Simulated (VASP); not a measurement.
# LaHg (Pm-3m) in VASP: a series of runs, part 3 of 4

VASP 6.6.1. The steps go on from the part before.

**4. Electric field gradients, PBEsol (23.69 Å³/atom)**

This run uses another cell than the first one, of 23.69 Å³/atom.

INCAR reads:

```
SYSTEM = LaHg
  PREC = Accurate
  ENCUT = 520
  EDIFF = 1E-8
  ISMEAR = -1
  SIGMA = 0.05
  LREAL = .FALSE.
  LASPH = .TRUE.
  NELM = 60
  ALGO = Normal
  ISIF = 2
  LWAVE = .FALSE.
  LCHARG = .FALSE.
  GGA = PS
  LEFG = .TRUE.
  NBANDS = 18
```

KPOINTS reads:

```
regular mesh
0
G
  9 9 9
  0 0 0
```

POSCAR reads:

```
LaHg
1.0
    3.6185231681      0.0000000000      0.0000000000
    0.0000000000      3.6185231681      0.0000000000
    0.0000000000      0.0000000000      3.6185231681
La Hg
1 1
Direct
    0.5000000000      0.5000000000      0.5000000000
    0.0000000000      0.0000000000      0.0000000000
```

Potentials or basis: VASP PAW PBE potentials, release 64 (La, Hg).

Run with:

```sh
$ cat potpaw_PBE.64/La/POTCAR potpaw_PBE.64/Hg/POTCAR > POTCAR
$ mpirun -np 1 vasp_std > vasp.out
```

OUTCAR:

```text
SYSTEM = LaHg
   PREC = Accurate
   ENCUT = 520
   EDIFF = 1E-8
   ISMEAR = -1
   LREAL = .FALSE.
   LASPH = .TRUE.
   NELM = 60
   ISIF = 2
   GGA = PS

 ion  position               nearest neighbor table
   1  0.500  0.500  0.500-   2 3.13   2 3.13   2 3.13   2 3.13   2 3.13   2 3.13   2 3.13   2 3.13

   2  0.000  0.000  0.000-   1 3.13   1 3.13   1 3.13   1 3.13   1 3.13   1 3.13   1 3.13   1 3.13

  LATTYP: Found a simple cubic cell.
 ALAT       =     3.6185231681

  Lattice vectors:

 A1 = (   3.6185231681,   0.0000000000,   0.0000000000)
 A2 = (   0.0000000000,   3.6185231681,   0.0000000000)
 A3 = (   0.0000000000,   0.0000000000,   3.6185231681)

Analysis of symmetry for initial positions (statically):
=====================================================================
 Subroutine PRICEL returns:
 Original cell was already a primitive cell.

 Routine SETGRP: Setting up the symmetry group for a
 simple cubic supercell.

 Subroutine GETGRP returns: Found 48 space group operations
 (whereof 48 operations were pure point group operations)
 out of a pool of 48 trial point group operations.

The static configuration has the point symmetry O_h .

Analysis of symmetry for dynamics (positions and initial velocities):
=====================================================================
 Subroutine PRICEL returns:
 Original cell was already a primitive cell.

 Routine SETGRP: Setting up the symmetry group for a
 simple cubic supercell.

 Subroutine GETGRP returns: Found 48 space group operations
 (whereof 48 operations were pure point group operations)
 out of a pool of 48 trial point group operations.

The dynamic configuration has the point symmetry O_h .

 Subroutine INISYM returns: Found 48 space group operations
 (whereof 48 operations are pure point group operations),
 and found     1 'primitive' translations

----------------------------------------------------------------------------------------

                                     Primitive cell

  volume of cell :      47.3799

  direct lattice vectors                    reciprocal lattice vectors
     3.618523168  0.000000000  0.000000000     0.276355837  0.000000000  0.000000000
     0.000000000  3.618523168  0.000000000     0.000000000  0.276355837  0.000000000
     0.000000000  0.000000000  3.618523168     0.000000000  0.000000000  0.276355837

  length of vectors
     3.618523168  3.618523168  3.618523168     0.276355837  0.276355837  0.276355837

  position of ions in fractional coordinates (direct lattice)
     0.500000000  0.500000000  0.500000000
     0.000000000  0.000000000  0.000000000

  ion indices of the primitive-cell ions
   primitive index   ion index
                 1           1
                 2           2

----------------------------------------------------------------------------------------

 KPOINTS: regular mesh

Automatic generation of k-mesh.
 Grid dimensions read from file:
 generate k-points for:    9    9    9

[... 70 lines left out ...]
   ISYM   =      2    0-nonsym 1-usesym 2-fastsym
   POTIM  = 0.5000    time-step for ionic-motion
   TEBEG  =    0.0;   TEEND  =   0.0 temperature during run
   PSTRESS=    0.0 pullay stress
   NELECT =      23.0000    total number of electrons
   NUPDOWN=      -1.0000    fix difference up-down
   EMIN   =  10.00;   EMAX   =-10.00  energy-range for DOS
   EFERMI =   0.00;   METHOD = LEGACY
   ISMEAR =    -1;   SIGMA  =   0.05  broadening in eV -4-tet -1-fermi 0-gaus
   EFERMI_NEDOS =   21; number of points for ismear=-14 and -15
   IALGO  =     38    algorithm
   IMIX   =      4    mixing-type and parameters
     AMIX     =   0.40;   BMIX     =  1.00
     AMIX_MAG =   1.60;   BMIX_MAG =  1.00
  volume/ion in A,a.u.               =      23.69       159.87
  Fermi-wavevector in a.u.,A,eV,Ry     =   1.286627  2.431373 22.523217  1.655410
  Thomas-Fermi vector in A             =   2.418690
   LORBIT       =      0    0 simple, 1 ext, 2 COOP (PROOUT), +10 PAW based schemes
   GGA     = PS    functional components
   LHFCALC =     F    Hartree Fock is set to
   AEXX    =    0.0000 exact exchange contribution
   IVDW    =     0    specifies the selected vdW correction
   LEPSILON=     F    determine dielectric tensor
   LRPA    =     F    only Hartree local field effects (RPA)
 non-spin polarized calculation
  energy-cutoff  :      520.00
  volume of cell :       47.38
 maximum number of plane-waves:      1309
 NGX is ok and might be reduce to    28
   NGX = 13   NGY = 13   NGZ = 13

 number of electron      22.9999997 magnetization

 Free energy of the ion-electron system (eV)
  ---------------------------------------------------
  ext. energy  EPLUGINS =         0.00000000
  ---------------------------------------------------
  free energy    TOTEN  =        -6.62709808 eV

  energy without entropy =       -6.60003595  energy(sigma->0) =       -6.61356702

 E-fermi :   8.4303     XC(G=0): -11.4134

 val. band max:        8.4149754635   @ k =   0.4444   0.3333   0.1111
 cond. band min:       8.4399842143   @ k =   0.4444   0.4444   0.0000
 fundamental gap:      0.0250087508
 Fermi energy:         8.4302581025

 k-point     1 :       0.0000    0.0000    0.0000
  band No.  band energies     occupation
      1     -24.2444      2.00000
      2      -7.5596      2.00000
      3      -7.5596      2.00000
      4      -7.5596      2.00000
      5       0.0850      2.00000
      6       0.0850      2.00000
[... 481 lines left out ...]
      5       0.3745      2.00000
      6       0.4160      2.00000
[... 10 lines left out ...]
     17      10.9431      0.00000
     18      11.0470      0.00000

 [... further k-points ...]

------------------------ aborting loop because EDIFF is reached ----------------------------------------

  FORCE on cell =-STRESS in cart. coord.  units (eV):
  Direction    XX          YY          ZZ          XY          YZ          ZX
  --------------------------------------------------------------------------------------
  -------------------------------------------------------------------------------------
  Total        4.5737201      4.5737201      4.5737201      0.0000000     -0.0000000     -0.0000000
  in kB      154.6628805    154.6628805    154.6628805      0.0000000     -0.0000000     -0.0000000
  external PRESSURE =     154.6628805 kB  Pullay stress =       0.0000000 kB

 VOLUME and BASIS-vectors are now :
 -----------------------------------------------------------------------------
  energy-cutoff  :      520.00
  volume of cell :       47.38
      direct lattice vectors                 reciprocal lattice vectors
     3.618523168  0.000000000  0.000000000     0.276355837  0.000000000  0.000000000
     0.000000000  3.618523168  0.000000000     0.000000000  0.276355837  0.000000000
     0.000000000  0.000000000  3.618523168     0.000000000  0.000000000  0.276355837

 POSITION                                       TOTAL-FORCE (eV/Angst)
 -----------------------------------------------------------------------------------
      1.80926      1.80926      1.80926         0.000000      0.000000      0.000000
      0.00000      0.00000      0.00000         0.000000      0.000000      0.000000
 -----------------------------------------------------------------------------------
    total drift:                               -0.000000      0.000000      0.000000

  FREE ENERGIE OF THE ION-ELECTRON SYSTEM (eV)
  ---------------------------------------------------
  free  energy   TOTEN  =        -6.6270980843 eV

  energy  without entropy=       -6.6000359538  energy(sigma->0) =       -6.61356702

 Electric field gradients (V/A^2)
---------------------------------------------------------------------
 ion       V_xx      V_yy      V_zz      V_xy      V_xz      V_yz
---------------------------------------------------------------------
   1      -0.000     0.000     0.000     0.000    -0.000     0.000
   2      -0.000     0.000    -0.000     0.000     0.000    -0.000
---------------------------------------------------------------------

 Electric field gradients after diagonalization (V/A^2)
 (convention: |V_zz| > |V_xx| > |V_yy|)
----------------------------------------------------------------------
 ion       V_xx      V_yy      V_zz     asymmetry (V_yy - V_xx)/ V_zz
----------------------------------------------------------------------
   1      -0.000     0.000     0.000       0.720
   2      -0.000     0.000    -0.000      -0.255
----------------------------------------------------------------------

           NMR quadrupolar parameters

 Cq : quadrupolar parameter    Cq=e*Q*V_zz/h
 eta: asymmetry parameters     (V_yy - V_xx)/ V_zz
 Q  : nuclear electric quadrupole moment in mb (millibarn)
----------------------------------------------------------------------
 ion       Cq(MHz)       eta       Q (mb)
----------------------------------------------------------------------
   1       0.000       0.720       1.000
   2      -0.000      -0.255       1.000
----------------------------------------------------------------------
```

It took 73 s on 1 thread of Intel Xeon 8259CL, shared host; peak memory 0.19 GiB.

What came out:

```
Free energy                             : -6.6271 eV
Pressure                                : 15.5 GPa
Band gap on the k mesh                  : zero (an odd number of electrons rules out a gap without spin polarisation)
Largest electric field gradient by atom : zero within the noise of the run
```

Levels at points of the mesh, in eV from the Fermi level:
| k point | band 8 | band 9 | band 10 | band 11 | band 12 | band 13 | band 14 | band 15 |
| --- | --- | --- | --- | --- | --- | --- | --- | --- |
| (0.00, 0.00, 0.00) | -7.63 | -7.63 | -7.63 | -0.06 | -0.06 | 2.02 | 2.02 | 2.02 |

Caveat: the cell stands under pressure; the PAW data sets were made with another functional, which shifts forces and pressure a little; spin-orbit coupling is left out, which moves the levels of the heavy elements.

(Part 3 of 4 ends here.)
